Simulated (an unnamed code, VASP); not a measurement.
# H51C25S10N15O23F10: VASP beside the unnamed code, part 2 of 2

One calculation is typed for both programs; each brings its own data sets. How far apart do they land? The cell is taken from a series of runs on this material, whose earlier steps may have relaxed, scaled, displaced or heated it; both programs get it as it stands.

VASP 6.6.1 and the unnamed code.

So far. Step 2 (VASP: single point, PBEsol): The run ends at a pressure of -0.40 GPa, with forces up to 5.7 eV/Å.

## 4. Comparison

Known differences besides the potentials themselves: fixed occupations in the unnamed code, narrow Gaussian smearing in VASP; the cutoff is 420 eV in the unnamed code and 600 eV in VASP (PREC = Accurate, projectors in real space); the unnamed code makes its cores anew for this functional, VASP keeps those of its PBE data sets. Total energies have different zeros and are not compared.

The two programs side by side:

| quantity | unnamed code | VASP | difference |
| --- | --- | --- | --- |
| pressure (GPa) | -0.10 | -0.40 | +0.30 |
| gap on the k mesh (eV) | 3.780 | 3.773 | +0.007 |

Forces on 7 of the 134 atoms, those with the largest forces and the largest differences (eV/Å; atoms numbered as in POSCAR):

| atom | unnamed code x, y, z | VASP x, y, z |
| --- | --- | --- |
| C7 | -2.566, -4.111, 1.596 | -2.489, -4.057, 1.544 |
| C10 | -2.878, -2.590, 0.403 | -2.932, -2.629, 0.501 |
| C22 | 1.434, -3.336, 0.701 | 1.415, -3.372, 0.767 |
| S92 | 2.751, 3.150, -0.069 | 2.496, 3.412, -0.052 |
| S96 | 4.840, 0.653, 3.582 | 4.600, 0.339, 3.291 |
| S101 | 4.598, -2.589, -1.831 | 4.372, -2.130, -1.899 |
| O120 | -2.528, 2.727, 0.210 | -2.151, 2.384, 0.149 |

The forces differ by 86 meV/Å r.m.s., which is 8.0 % of the r.m.s. force of 1.070 eV/Å (both taken over all components). A gap on the mesh is an upper bound, since the band edges may lie between its points.

## 5. Outcome

```
r.m.s. force difference (single point, PBEsol) : 8.0 % of the r.m.s. force
```

The r.m.s. force difference is 8.0 % of the r.m.s. force (single point, PBEsol), beyond the 3 % picked in this series as the mark of a large difference. What causes the difference of the single point, PBEsol pair stays open here. How closely two codes agree says nothing of how well the functional describes the real material.

Run times and hardware (PBEsol, H51C25S10N15O23F10, 134 atoms, k-mesh 1×1×1), on shared hosts:

| program | run | cutoff | hardware | wall time |
| --- | --- | --- | --- | --- |
| VASP | SCF | 600 eV | 1 × NVIDIA H100 80GB HBM3 (shared with other runs) with 1 MPI rank × 3 threads of AMD EPYC 7R13 (Zen 3) | not given |
| unnamed code | SCF and DOS | 420 eV | 4 threads of Arm Neoverse V2 | 22 s |

[Lines on the potential files, build, host, timing and source positions are cut from VASP's logs without a mark.]

[Logs are printed without paths, hosts, clocks, repeated set-up lines and the standing remarks that a program may print on its own settings, such as how far it seeks lower states.]

[Hosts, paths, dates, database ids (printed as entryN), source tags and the programs' standing remarks are cut or masked in the printed files.]

[VASP runs that did not converge can be left out without a line of their own.]
